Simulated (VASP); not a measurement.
Consider the following.

```xyz
1
Lattice="0.0000 2.6590 2.6590 2.6590 0.0000 2.6590 2.6590 2.6590 0.0000" Properties=species:S:1:pos:R:3 pbc="T T T"
Yb     0.0000     0.0000     0.0000
```

Method: revTPSS meta-GGA, VASP's PBE PAW potentials (set 64) (plane waves; VASP 6.6.1). Numerical set-up: 520 eV cut-off, 9×9×9 Γ-centred mesh, Gaussian smearing of 0.050 eV, potentials Yb_2.

The 4f electrons are frozen in the core of the lanthanide potential, so the filled 4f levels are missing from the bands.

**Question.** The job: Yb (fcc), 1 atom, revTPSS, static run, 520 eV, 9×9×9 Γ-centred mesh. Roughly how much core time does it take on a busy server core?

**Answer.** About 40 core-seconds (one run on a shared machine, a rough figure). It had 35 irreducible k-points, 8 bands, up to 1022 plane waves and 18 electronic steps.

The crystal is elemental Yb in the fcc structure. It was relaxed first, which changed the volume by -9 %.
